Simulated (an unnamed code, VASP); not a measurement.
# Te2Pt: VASP beside the unnamed code

One calculation is typed for both programs; each brings its own data sets. How far apart do they land? The cell is taken from a series of runs on this material, whose earlier steps may have relaxed, scaled, displaced or heated it; both programs get it as it stands.

Calculated with the unnamed code; plane waves, with VASP 6.6.1 beside it; PBE.

**1. Starting point**

The cell holds 3 atoms: 1 Pt and 2 Te. Cell: a = 3.904 Å, b = 3.933 Å, c = 31.000 Å, α = 90.0°, β = 90.0°, γ = 119.8°. Vacuum lies along c.

Structure file:

```xyz
3
Lattice="3.9036 0.0000 0.0000 -1.9518 3.4144 0.0000 0.0000 0.0000 31.0000" Properties=species:S:1:pos:R:3
Pt    0.0000    2.2851   10.0000
Te    1.9518    1.1337   11.5362
Te    1.9518    1.1337    8.4638
```

**2. VASP: zone-centre phonons, PBE**

Second derivatives magnify differences that forces hide, and they need a tight electronic threshold.

Lines of VASP's logs that name or quote its potential files are left out.

The input, INCAR:

```
SYSTEM = Te2Pt
PREC = Accurate
ENCUT = 500
EDIFF = 1E-08
NELM = 120
ISMEAR = 1
SIGMA = 0.2
LREAL = .FALSE.
ALGO = Normal
GGA = PE
NBANDS = 17
LASPH = .TRUE.
LORBIT = 11
LWAVE = .FALSE.
LCHARG = .FALSE.
ISIF = 2
IBRION = 8
GGA_COMPAT = .FALSE.
NELMDL = -8
KPAR = 2
```

The input, POSCAR:

```
Te2Pt
1.0
    3.9035773718      0.0000000000      0.0000000000
   -1.9517886859      3.4144031414      0.0000000000
    0.0000000000      0.0000000000     31.0000000000
Pt Te
1 2
Direct
    0.3346247673      0.6692495347      0.3225806452
    0.6660209496      0.3320418993      0.3721360243
    0.6660209496      0.3320418993      0.2730252660
```

The input, KPOINTS:

```
Automatic mesh
0
Gamma
12 12 1
0 0 0
```

The projector-augmented-wave data sets are Pt and Te (PBE family, release 64).

Launch:

```
mpirun -np 2 vasp_std
```

Numbers of over 12 decimals in the logs are rounded to 6 here.

Log:

```text
[banner, memory and clock lines left out]
running    2 mpi-ranks, on    1 nodes
 distrk:  each k-point on    1 cores,    2 groups
 distr:  one band on    1 cores,    1 groups

 POSCAR found type information on POSCAR PtTe
 POSCAR found :  2 types and       3 ions
 LDA part: xc-table for (Slater+PW92), standard interpolation
 POSCAR, INCAR and KPOINTS ok, starting setup
 FFT: planning ... GRIDC
 FFT: planning ... GRID_SOFT
 FFT: planning ... GRID
 WAVECAR not read
 entering main loop
       N       E                     dE             d eps       ncg     rms          rms(c)
DAV:   1     0.158855527254E+03    0.15886E+03   -0.62295E+03  1462   0.852E+02
DAV:   2     0.651244057353E+01   -0.15234E+03   -0.14373E+03  2438   0.143E+02
DAV:   3    -0.125368182825E+02   -0.19049E+02   -0.18764E+02  1835   0.621E+01
DAV:   4    -0.129097544190E+02   -0.37294E+00   -0.37206E+00  2027   0.105E+01
DAV:   5    -0.129178050949E+02   -0.80507E-02   -0.80501E-02  2413   0.150E+00
DAV:   6    -0.129178857954E+02   -0.80701E-04   -0.80700E-04  2106   0.120E-01
DAV:   7    -0.129178894604E+02   -0.36649E-05   -0.36650E-05  2415   0.224E-02
DAV:   8    -0.129178895351E+02   -0.74722E-07   -0.74389E-07  2171   0.249E-03    0.128E+01
DAV:   9    -0.126996264736E+02    0.21826E+00   -0.13664E+00  1493   0.911E+00    0.796E+00
DAV:  10    -0.127385863806E+02   -0.38960E-01   -0.12409E+00  1776   0.946E+00    0.271E+00
DAV:  11    -0.125870141448E+02    0.15157E+00   -0.55487E-01  1736   0.608E+00    0.397E-01
DAV:  12    -0.125894719898E+02   -0.24578E-02   -0.36797E-02  1898   0.110E+00    0.301E-01
DAV:  13    -0.125887497559E+02    0.72223E-03   -0.28744E-03  1894   0.420E-01    0.108E-01
DAV:  14    -0.125887624587E+02   -0.12703E-04   -0.10275E-04  1922   0.761E-02    0.615E-02
[...]
DAV:  24    -0.125889065789E+02   -0.75682E-06   -0.39327E-08  1386   0.553E-04    0.399E-04
DAV:  25    -0.125889068785E+02   -0.29964E-06   -0.33227E-09  1504   0.271E-04    0.201E-04
DAV:  26    -0.125889070308E+02   -0.15232E-06   -0.40490E-09  1514   0.453E-04    0.169E-04
DAV:  27    -0.125889070848E+02   -0.53939E-07    0.18916E-10  1531   0.866E-05    0.132E-04
DAV:  28    -0.125889071468E+02   -0.62040E-07   -0.42827E-10  1469   0.563E-05    0.789E-05
DAV:  29    -0.125889071662E+02   -0.19413E-07    0.36454E-10  1541   0.574E-05    0.411E-05
DAV:  30    -0.125889071846E+02   -0.18365E-07    0.29963E-10  1405   0.843E-05    0.238E-05
DAV:  31    -0.125889071888E+02   -0.41643E-08    0.42100E-10  1458   0.301E-05
   1 F= -.12588907E+02 E0= -.12587286E+02  d E =-.486386E-02
 Linear response reoptimize wavefunctions to high precision
DAV:   1    -0.125889071900E+02   -0.12478E-08    0.44019E-10  1182   0.122E-05
DAV:   2    -0.125889071900E+02    0.26375E-10    0.43972E-10  1365   0.330E-06
 Linear response DOF=           6
 Linear response progress:
  Degree of freedom:   1/  6
       N       E                     dE             d eps       ncg     rms          rms(c)
RMM:   1    -0.259483208610E+00   -0.25948E+00   -0.27516E-01  4571   0.327E+00
RMM:   2    -0.255303598615E+00    0.41796E-02   -0.61807E-03  3874   0.460E-01    0.162E-01
RMM:   3    -0.255434701455E+00   -0.13110E-03   -0.26796E-04  3813   0.104E-01    0.995E-02
RMM:   4    -0.256045557953E+00   -0.61086E-03   -0.41228E-04  3988   0.114E-01    0.180E-02
RMM:   5    -0.255976796480E+00    0.68761E-04   -0.22829E-05  4010   0.301E-02    0.791E-03
RMM:   6    -0.255958145414E+00    0.18651E-04   -0.38557E-06  4108   0.108E-02    0.168E-03
RMM:   7    -0.255947186260E+00    0.10959E-04   -0.10340E-06  4289   0.468E-03    0.102E-03
RMM:   8    -0.255939074290E+00    0.81120E-05   -0.11817E-06  4305   0.126E-03    0.384E-04
RMM:   9    -0.255935786031E+00    0.32883E-05    0.37956E-07  4420   0.610E-04    0.129E-04
RMM:  10    -0.255935453567E+00    0.33246E-06   -0.12629E-08  4289   0.236E-04    0.282E-05
RMM:  11    -0.255935736100E+00   -0.28253E-06    0.30003E-08  4563   0.722E-05    0.147E-05
RMM:  12    -0.255935955368E+00   -0.21927E-06   -0.19544E-09  4354   0.330E-05    0.308E-06
RMM:  13    -0.255936000044E+00   -0.44676E-07    0.14665E-10  4664   0.135E-05    0.140E-06
RMM:  14    -0.255935987049E+00    0.12994E-07   -0.35628E-09  4059   0.780E-06    0.379E-07
RMM:  15    -0.255935990715E+00   -0.36661E-08    0.75669E-10  3222   0.640E-06    0.201E-07
 first order change of Fermi-energy  -0.26657E-03
 force on displaced ion       1 direction 1 :  -5.114  -0.027   0.000
 Linear response progress:
  Degree of freedom:   2/  6
       N       E                     dE             d eps       ncg     rms          rms(c)
RMM:   1    -0.259401726235E+00   -0.25940E+00   -0.27385E-01  2693   0.327E+00
RMM:   2    -0.255358510162E+00    0.40432E-02   -0.61971E-03  2249   0.460E-01    0.162E-01
RMM:   3    -0.255500948757E+00   -0.14244E-03   -0.26013E-04  2214   0.103E-01    0.100E-01
RMM:   4    -0.256115133155E+00   -0.61418E-03   -0.39449E-04  2347   0.112E-01    0.177E-02
RMM:   5    -0.256049039440E+00    0.66094E-04   -0.21644E-05  2412   0.289E-02    0.819E-03
RMM:   6    -0.256027082057E+00    0.21957E-04   -0.57292E-06  2415   0.119E-02    0.258E-03
RMM:   7    -0.256021194102E+00    0.58880E-05    0.19808E-08  2545   0.436E-03    0.112E-03
RMM:   8    -0.256011816843E+00    0.93773E-05   -0.20337E-07  2523   0.191E-03    0.614E-04
[...]
RMM:  19    -0.256005217072E+00    0.20011E-08    0.14626E-09  2333   0.797E-06    0.245E-07
 first order change of Fermi-energy  -0.17641E-01
 force on displaced ion       1 direction 2 :  -0.000  -5.152   0.000
 Linear response progress:
  Degree of freedom:   3/  6
       N       E                     dE             d eps       ncg     rms          rms(c)
RMM:   1    -0.286290934479E+00   -0.28629E+00   -0.25974E-01  2738   0.319E+00
RMM:   2    -0.281573655286E+00    0.47173E-02   -0.62306E-03  2288   0.487E-01    0.191E-01
RMM:   3    -0.281695309611E+00   -0.12165E-03   -0.34283E-04  2458   0.107E-01    0.112E-01
RMM:   4    -0.281949512833E+00   -0.25420E-03   -0.20228E-04  2503   0.653E-02    0.549E-02
RMM:   5    -0.282153305121E+00   -0.20379E-03   -0.10661E-04  2548   0.465E-02    0.771E-03
RMM:   6    -0.282138046985E+00    0.15258E-04   -0.40024E-06  2502   0.109E-02    0.466E-03
RMM:   7    -0.282117376596E+00    0.20670E-04   -0.22920E-06  2531   0.753E-03    0.138E-03
RMM:   8    -0.282118591316E+00   -0.12147E-05   -0.14500E-07  2542   0.300E-03    0.913E-04
RMM:   9    -0.282114337073E+00    0.42542E-05    0.34583E-08  2593   0.891E-04    0.360E-04
RMM:  10    -0.282114222699E+00    0.11437E-06   -0.45341E-08  2572   0.518E-04    0.166E-04
RMM:  11    -0.282114827341E+00   -0.60464E-06   -0.62876E-08  2625   0.267E-04    0.405E-05
RMM:  12    -0.282114826508E+00    0.83325E-09   -0.13059E-07  2699   0.736E-05    0.330E-05
RMM:  13    -0.282114789926E+00    0.36582E-07   -0.41823E-08  2680   0.765E-05    0.155E-05
RMM:  14    -0.282114924284E+00   -0.13436E-06   -0.82961E-08  2831   0.102E-04    0.300E-05
RMM:  15    -0.282114896280E+00    0.28004E-07   -0.50377E-08  2789   0.575E-05    0.795E-06
RMM:  16    -0.282114864545E+00    0.31735E-07   -0.56651E-08  2711   0.251E-05    0.446E-06
RMM:  17    -0.282114858615E+00    0.59296E-08   -0.15386E-08  2538   0.137E-05    0.113E-06
 first order change of Fermi-energy  -0.17726E-03
 force on displaced ion       1 direction 3 :   0.000   0.001  -5.369
 Linear response progress:
  Degree of freedom:   4/  6
       N       E                     dE             d eps       ncg     rms          rms(c)
RMM:   1    -0.413417140747E-01   -0.41342E-01    0.29789E-02  6211   0.103E+00
RMM:   2    -0.407374430869E-01    0.60427E-03   -0.18831E-03  4109   0.222E-01    0.742E-02
RMM:   3    -0.406496449397E-01    0.87798E-04   -0.12013E-04  4088   0.599E-02    0.473E-02
RMM:   4    -0.405723030794E-01    0.77342E-04   -0.24560E-05  4262   0.268E-02    0.165E-02
RMM:   5    -0.405508988937E-01    0.21404E-04   -0.25209E-06  4419   0.909E-03    0.446E-03
RMM:   6    -0.405498825651E-01    0.10163E-05   -0.14220E-07  4477   0.331E-03    0.168E-03
RMM:   7    -0.405497234418E-01    0.15912E-06    0.21485E-07  4539   0.810E-04    0.105E-03
RMM:   8    -0.405492626109E-01    0.46083E-06    0.11628E-08  4421   0.548E-04    0.184E-04
RMM:   9    -0.405491864927E-01    0.76118E-07    0.16858E-07  4518   0.231E-04    0.727E-05
RMM:  10    -0.405491949905E-01   -0.84979E-08    0.84346E-10  4529   0.600E-05    0.354E-05
 first order change of Fermi-energy  -0.15191E-03
 force on displaced ion       2 direction 1 :  -3.082  -0.004   0.001
 Linear response progress:
  Degree of freedom:   5/  6
       N       E                     dE             d eps       ncg     rms          rms(c)
RMM:   1    -0.415940391246E-01   -0.41594E-01    0.29926E-02  3593   0.104E+00
RMM:   2    -0.409291019407E-01    0.66494E-03   -0.18916E-03  2379   0.224E-01    0.758E-02
RMM:   3    -0.408413763840E-01    0.87726E-04   -0.10785E-04  2369   0.610E-02    0.484E-02
RMM:   4    -0.407677715812E-01    0.73605E-04   -0.15598E-05  2498   0.274E-02    0.169E-02
RMM:   5    -0.407488219548E-01    0.18950E-04   -0.16059E-07  2580   0.945E-03    0.482E-03
RMM:   6    -0.407482331604E-01    0.58879E-06   -0.14771E-06  2596   0.371E-03    0.277E-03
RMM:   7    -0.407477982522E-01    0.43491E-06   -0.43404E-07  2586   0.169E-03    0.110E-03
RMM:   8    -0.407473988525E-01    0.39940E-06   -0.12292E-07  2614   0.572E-04    0.204E-04
RMM:   9    -0.407472710727E-01    0.12778E-06    0.66791E-08  2628   0.291E-04    0.800E-05
RMM:  10    -0.407472130815E-01    0.57991E-07   -0.72477E-09  2609   0.961E-05    0.274E-05
RMM:  11    -0.407472358422E-01   -0.22761E-07   -0.31846E-08  2663   0.340E-05    0.977E-06
RMM:  12    -0.407472587559E-01   -0.22914E-07   -0.20615E-08  2624   0.226E-05    0.598E-06
RMM:  13    -0.407472662473E-01   -0.74914E-08   -0.95888E-09  2658   0.157E-05    0.461E-06
 first order change of Fermi-energy   0.90468E-02
 force on displaced ion       2 direction 2 :  -0.000  -3.101   0.017
 Linear response progress:
  Degree of freedom:   6/  6
       N       E                     dE             d eps       ncg     rms          rms(c)
RMM:   1    -0.751538514333E-01   -0.75154E-01    0.34979E-02  3386   0.101E+00
RMM:   2    -0.747909687649E-01    0.36288E-03   -0.17067E-03  2365   0.223E-01    0.190E-01
RMM:   3    -0.746351884615E-01    0.15578E-03   -0.22749E-04  2551   0.796E-02    0.118E-01
RMM:   4    -0.746097746816E-01    0.25414E-04   -0.24595E-04  2595   0.664E-02    0.607E-02
RMM:   5    -0.745253713783E-01    0.84403E-04   -0.75900E-05  2563   0.392E-02    0.158E-02
RMM:   6    -0.745274983475E-01   -0.21270E-05   -0.27787E-06  2550   0.895E-03    0.106E-02
RMM:   7    -0.745302230139E-01   -0.27247E-05   -0.19490E-06  2595   0.679E-03    0.202E-03
RMM:   8    -0.745291877959E-01    0.10352E-05   -0.31581E-07  2603   0.318E-03    0.886E-04
RMM:   9    -0.745296309297E-01   -0.44313E-06   -0.25964E-08  2599   0.882E-04    0.531E-04
RMM:  10    -0.745301256147E-01   -0.49468E-06    0.41933E-09  2610   0.394E-04    0.245E-04
RMM:  11    -0.745309242413E-01   -0.79863E-06   -0.60369E-09  2640   0.223E-04    0.132E-04
RMM:  12    -0.745319494424E-01   -0.10252E-05   -0.26331E-08  2687   0.228E-04    0.802E-05
RMM:  13    -0.745325248252E-01   -0.57538E-06   -0.29814E-08  2711   0.138E-04    0.671E-05
RMM:  14    -0.745330668158E-01   -0.54199E-06   -0.22582E-08  2751   0.111E-04    0.294E-05
RMM:  15    -0.745331083310E-01   -0.41515E-07   -0.14062E-07  2778   0.608E-05    0.150E-05
RMM:  16    -0.745331236708E-01   -0.15340E-07   -0.63247E-08  2755   0.277E-05    0.799E-06
RMM:  17    -0.745331170317E-01    0.66391E-08   -0.36790E-08  2832   0.352E-05    0.623E-06
 first order change of Fermi-energy  -0.11461E+01
 force on displaced ion       2 direction 3 :  -0.000  -0.005  -6.984
 Linear response finished
```

OUTCAR, selected parts (step 2):

```text
ion  position               nearest neighbor table
   1  0.335  0.669  0.323-   2 2.74   3 2.74   2 2.74   2 2.74   3 2.74   3 2.74
   2  0.666  0.332  0.372-   1 2.74   1 2.74   1 2.74   3 3.07
   3  0.666  0.332  0.273-   1 2.74   1 2.74   1 2.74   2 3.07

  LATTYP: Found a base centered orthorhombic cell.
 ALAT       =     3.9035773718
 B/A-ratio  =     1.7493713157
 C/A-ratio  =     7.9414334718

 Subroutine GETGRP returns: Found  4 space group operations
 (whereof  2 operations were pure point group operations)

The static configuration has the point symmetry C_1h.
 The point group associated with its full space group is C_2v.

 Found     43 irreducible k-points:

   k-points           NKPTS =     43   k-points in BZ     NKDIM =     43   number of bands    NBANDS=     17

   dimension x,y,z NGX =    28 NGY =   30 NGZ =  240
   dimension x,y,z NGXF=    56 NGYF=   60 NGZF=  480

   ENCUT  =  500.0 eV  36.75 Ry    6.06 a.u.   7.12  7.17 56.52*2*pi/ulx,y,z

   NELECT =      22.0000    total number of electrons

 k-points in reciprocal lattice and weights: Automatic mesh
   0.00000000  0.00000000  0.00000000       0.007
   0.08333333 -0.00000000  0.00000000       0.028
   0.16666667 -0.00000000  0.00000000       0.028
   0.25000000 -0.00000000  0.00000000       0.028
   0.33333333 -0.00000000  0.00000000       0.028
   0.41666667  0.00000000  0.00000000       0.028
   0.50000000 -0.00000000  0.00000000       0.014
   0.00000000  0.08333333  0.00000000       0.014
   0.08333333  0.08333333  0.00000000       0.028
[...]
0.16666667  0.41666667  0.00000000       0.014
   0.00000000  0.50000000  0.00000000       0.007

 average (electrostatic) potential at core
       1 -76.2765       2 -97.2070       3 -97.2070

  Total       -0.1862419     -0.4104404     -0.0673592      0.0000000      0.0000000      0.0000000
  in kB       -0.7221855     -1.5915540     -0.2611970      0.0000000      0.0000000      0.0000000
  external PRESSURE =      -0.8583121 kB  Pullay stress =       0.0000000 kB

  energy-cutoff  :      500.00
  volume of cell :      413.18
      direct lattice vectors                 reciprocal lattice vectors
     3.903577372  0.000000000  0.000000000     0.256175273  0.146438478  0.000000000
    -1.951788686  3.414403141  0.000000000     0.000000000  0.292876956  0.000000000
     0.000000000  0.000000000 31.000000000     0.000000000  0.000000000  0.032258065

 POSITION                                       TOTAL-FORCE (eV/Angst)
 -----------------------------------------------------------------------------------
     -0.00000      2.28509     10.00000         0.000000     -0.000824      0.000000
      1.95179      1.13372     11.53622        -0.000000      0.000412     -0.017480
      1.95179      1.13372      8.46378        -0.000000      0.000412      0.017480
 -----------------------------------------------------------------------------------
    total drift:                               -0.000005     -0.000261      0.000016

 Eigenvectors and eigenvalues of the dynamical matrix
 ----------------------------------------------------

   1 f  =    4.648662 THz    29.208402 2PiTHz  155.062661 cm-1    19.225311 meV
             X         Y         Z           dx          dy          dz
     -0.000000  2.285088 10.000000     0.000000   -0.016134   -0.000000
      1.951789  1.133725 11.536217    -0.000000    0.010128   -0.706942
      1.951789  1.133725  8.463783    -0.000000    0.010128    0.706942

   2 f  =    3.446824 THz    21.657033 2PiTHz  114.973669 cm-1    14.254912 meV
             X         Y         Z           dx          dy          dz
     -0.000000  2.285088 10.000000     0.000000    0.000000    0.752111
      1.951789  1.133725 11.536217    -0.000000   -0.027338   -0.465207
      1.951789  1.133725  8.463783    -0.000000    0.027338   -0.465207

   3 f  =    3.372666 THz    21.191086 2PiTHz  112.500031 cm-1    13.948220 meV
             X         Y         Z           dx          dy          dz
     -0.000000  2.285088 10.000000     0.000000    0.752958   -0.000000
      1.951789  1.133725 11.536217    -0.000000   -0.465075   -0.015255
      1.951789  1.133725  8.463783    -0.000000   -0.465075    0.015255

   4 f  =    3.361318 THz    21.119784 2PiTHz  112.121499 cm-1    13.901288 meV
             X         Y         Z           dx          dy          dz
     -0.000000  2.285088 10.000000    -0.753019    0.000000    0.000000
      1.951789  1.133725 11.536217     0.465275   -0.000000   -0.000000
      1.951789  1.133725  8.463783     0.465275   -0.000000   -0.000000

   5 f  =    2.635829 THz    16.561400 2PiTHz   87.921783 cm-1    10.900907 meV
             X         Y         Z           dx          dy          dz
     -0.000000  2.285088 10.000000     0.000000    0.000000   -0.029065
      1.951789  1.133725 11.536217    -0.000000   -0.706578    0.018028
      1.951789  1.133725  8.463783     0.000000    0.706578    0.018028

   6 f  =    2.629184 THz    16.519649 2PiTHz   87.700132 cm-1    10.873426 meV
             X         Y         Z           dx          dy          dz
     -0.000000  2.285088 10.000000     0.000000   -0.000000   -0.000000
      1.951789  1.133725 11.536217     0.707107   -0.000000    0.000000
      1.951789  1.133725  8.463783    -0.707107    0.000000    0.000000

   7 f/i=    0.000852 THz     0.005355 2PiTHz    0.028428 cm-1     0.003525 meV
             X         Y         Z           dx          dy          dz
     -0.000000  2.285088 10.000000     0.000000    0.000000   -0.658395
      1.951789  1.133725 11.536217     0.000000   -0.000037   -0.532220
      1.951789  1.133725  8.463783     0.000000    0.000037   -0.532220

   8 f/i=    0.000949 THz     0.005961 2PiTHz    0.031644 cm-1     0.003923 meV
             X         Y         Z           dx          dy          dz
     -0.000000  2.285088 10.000000     0.657998    0.000000    0.000000
      1.951789  1.133725 11.536217     0.532465    0.000000    0.000000
      1.951789  1.133725  8.463783     0.532465    0.000000    0.000000

   9 f/i=    0.001710 THz     0.010747 2PiTHz    0.057053 cm-1     0.007074 meV
             X         Y         Z           dx          dy          dz
     -0.000000  2.285088 10.000000     0.000000   -0.657871   -0.000000
      1.951789  1.133725 11.536217     0.000000   -0.532544   -0.000122
      1.951789  1.133725  8.463783     0.000000   -0.532544    0.000122

 ELASTIC MODULI CONTR FROM IONIC RELAXATION (kBar)
 Direction    XX          YY          ZZ          XY          YZ          ZX
 --------------------------------------------------------------------------------
 XX        -110.6096    -52.7208   -128.8394     -0.0000      0.0000     -0.0000
 YY         -52.7208   -122.1362   -135.5946     -0.0000     -0.0000     -0.0000
 ZZ        -128.8394   -135.5946   -206.8051     -0.0000      0.0000     -0.0000
 XY          -0.0000     -0.0000     -0.0000    -33.7742      0.0000      0.0000
 YZ           0.0000      0.0000      0.0000      0.0000    -60.7935      0.0000
 ZX          -0.0000     -0.0000     -0.0000      0.0000      0.0000    -59.4008
 --------------------------------------------------------------------------------
```

[end of part 1 of 2]

[Lines on the potential files, build, host, timing and source positions are cut from VASP's logs without a mark.]

[Logs are printed without paths, hosts, clocks, repeated set-up lines and the standing remarks that a program may print on its own settings, such as how far it seeks lower states.]

[Hosts, paths, dates, database ids (printed as entryN), source tags and the programs' standing remarks are cut or masked in the printed files.]

[VASP runs that did not converge can be left out without a line of their own.]
